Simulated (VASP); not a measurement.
Level of theory: PBE GGA, VASP's PBE PAW potentials (set 64) (plane waves; VASP).

A VASP calculation is set up with these files.

INCAR:
```
ALGO = Normal
EDIFF = 1E-6
ENCUT = 400
GGA = PE
ISIF = 2
ISMEAR = 1
ISPIN = 2
LASPH = .TRUE.
LCHARG = .FALSE.
LMAXMIX = 4
LORBIT = 10
LREAL = .FALSE.
LWAVE = .FALSE.
MAGMOM = 3.6 3.6 0.0 0.0
NELM = 100
PREC = Accurate
SIGMA = 0.1
SYSTEM = MnSb
```

**POSCAR**
```
MnSb
1
    2.1063000000    -3.6482190000     0.0000000000
    2.1063000000     3.6482190000     0.0000000000
    0.0000000000     0.0000000000     5.9058000000
Mn Sb
2 2
Direct
  0.0000000000   0.0000000000   0.5000000000
  0.0000000000   0.0000000000   0.0000000000
  0.3333330000   0.6666670000   0.2500000000
  0.6666670000   0.3333330000   0.7500000000
```

File KPOINTS:
```
Automatic
0
G
 1 1 1
0 0 0
```

POTCAR, in this order: Mn_pv Sb (PBE.64 set). Program: vasp_std.

Output

File OSZICAR:
```
       N       E                     dE             d eps       ncg     rms          rms(c)
DAV:   1     0.266778168126E+03    0.26678E+03   -0.17328E+04   128   0.109E+03
DAV:   2    -0.246684988341E+01   -0.26925E+03   -0.26132E+03   106   0.323E+02
DAV:   3    -0.168844394526E+02   -0.14418E+02   -0.13208E+02   136   0.793E+01
DAV:   4    -0.173360541155E+02   -0.45161E+00   -0.44773E+00   112   0.126E+01
DAV:   5    -0.173441631343E+02   -0.81090E-02   -0.81005E-02   134   0.217E+00    0.127E+01
DAV:   6    -0.209588323010E+02   -0.36147E+01   -0.29924E+01   108   0.341E+01    0.287E+01
DAV:   7    -0.168177031341E+02    0.41411E+01   -0.35355E+01   108   0.282E+01    0.860E+00
DAV:   8    -0.167123991964E+02    0.10530E+00   -0.60075E-01   106   0.712E+00    0.532E+00
DAV:   9    -0.170300015662E+02   -0.31760E+00   -0.17150E-01   124   0.303E+00    0.724E+00
DAV:  10    -0.170407431112E+02   -0.10742E-01   -0.13427E-02   108   0.877E-01    0.717E+00
DAV:  11    -0.169201999052E+02    0.12054E+00   -0.37231E-01   114   0.363E+00    0.360E+00
DAV:  12    -0.169631536969E+02   -0.42954E-01   -0.49498E-01   116   0.421E+00    0.408E+00
DAV:  13    -0.169599816976E+02    0.31720E-02   -0.10169E-01   106   0.216E+00    0.102E+00
DAV:  14    -0.169623684208E+02   -0.23867E-02   -0.91864E-03   106   0.646E-01    0.322E-01
DAV:  15    -0.169641544467E+02   -0.17860E-02   -0.17342E-03   106   0.371E-01    0.328E-01
DAV:  16    -0.169642682227E+02   -0.11378E-03   -0.70855E-04   104   0.191E-01    0.245E-01
DAV:  17    -0.169643337078E+02   -0.65485E-04   -0.41460E-04   114   0.136E-01    0.774E-02
DAV:  18    -0.169643988677E+02   -0.65160E-04   -0.12565E-04   108   0.596E-02    0.764E-02
DAV:  19    -0.169644113349E+02   -0.12467E-04   -0.67408E-05   108   0.448E-02    0.427E-02
DAV:  20    -0.169644110649E+02    0.27005E-06   -0.11495E-05   108   0.190E-02    0.145E-02
DAV:  21    -0.169644112319E+02   -0.16697E-06   -0.25521E-07    52   0.381E-03
   1 F= -.16964411E+02 E0= -.16955668E+02  d E =-.262307E-01  mag=     4.0010
```

**OUTCAR**
```
------------------------ aborting loop because EDIFF is reached ----------------------------------------
  FORCE on cell =-STRESS in cart. coord.  units (eV):
  Direction    XX          YY          ZZ          XY          YZ          ZX
  --------------------------------------------------------------------------------------
  Total        0.2938486      0.2938486    -19.1581912     -0.0000000      0.0000000      0.0000000
  in kB        5.1870959      5.1870970   -338.1856892     -0.0000000      0.0000000      0.0000000
  external PRESSURE =    -109.2704988 kB  Pullay stress =       0.0000000 kB
  volume of cell :       90.76
      direct lattice vectors                 reciprocal lattice vectors
     2.106300000 -3.648219000  0.000000000     0.237383089 -0.137053176  0.000000000
     2.106300000  3.648219000  0.000000000     0.237383089  0.137053176  0.000000000
     0.000000000  0.000000000  5.905800000     0.000000000  0.000000000  0.169325070
 POSITION                                       TOTAL-FORCE (eV/Angst)
 -----------------------------------------------------------------------------------
      0.00000      0.00000      2.95290         0.000000     -0.000000      0.000000
      0.00000      0.00000      0.00000        -0.000000     -0.000000      0.000000
      2.10630      1.21608      1.47645         0.000000     -0.000000      0.000000
      2.10630     -1.21608      4.42935        -0.000000      0.000000      0.000000
 -----------------------------------------------------------------------------------
    total drift:                                0.000000      0.000000      0.000000
  FREE ENERGIE OF THE ION-ELECTRON SYSTEM (eV)
  ---------------------------------------------------
  free  energy   TOTEN  =       -16.9644112319 eV

  energy  without entropy=      -16.9381805252  energy(sigma->0) =      -16.95566766

 total charge

# of ion       s       p       d       tot
------------------------------------------
    1        0.190   6.084   5.435  11.709
    2        0.190   6.084   5.435  11.709
    3        1.052   1.218   0.087   2.357
    4        1.052   1.218   0.087   2.357
--------------------------------------------------
tot          2.483  14.604  11.044  28.132

 magnetization (x)

# of ion       s       p       d       tot
------------------------------------------
    1        0.002   0.066   1.142   1.210
    2        0.002   0.066   1.142   1.210
    3        0.001   0.351   0.004   0.356
    4        0.001   0.351   0.004   0.356
--------------------------------------------------
tot          0.005   0.835   2.292   3.132
```
(Selected blocks of OUTCAR.)

The moments were started parallel, and other spin orders were not tried in this run.

The compound is MnSb in the NiAs type structure. The cell was not relaxed at this level. The k-mesh is coarse (spacing up to 1.72 per Å, 2π included), so the numbers may not be converged in it. The run is one of a series of settings (KPOINTS 1×1×1 Γ-centred mesh against the base run), some of them coarse on purpose.
